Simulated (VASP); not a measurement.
Energy against volume of ZrN (rock salt). These are RPBE GGA, VASP's PBE PAW potentials (set 64) (plane waves; VASP) values and carry that method's errors. Settings: 520 eV cut-off, 14×14×14 Γ-centred mesh, first-order Methfessel-Paxton smearing of 0.10 eV, potentials Zr_sv N.

| V (Å³/atom) | E (eV/atom) |
|---|---|
| 11.954 | -9.68813 |
| 12.323 | -9.69728 |
| 12.693 | -9.68997 |
| 13.063 | -9.66863 |

### Question
Fit these four points and predict the energy of the run at 11.584 Å³/atom.

### Answer
A cubic in V^(−2/3), the third-order Birch-Murnaghan form, passes through the four points with V0 = 12.33 Å³/atom and B0 = 237 GPa, and gives -9.6595 eV/atom there. The run gave -9.6596 eV/atom, -0.1 meV/atom from the fit; all five points give B0 = 236 GPa.

The compound is ZrN in the rock salt structure. It was relaxed first.
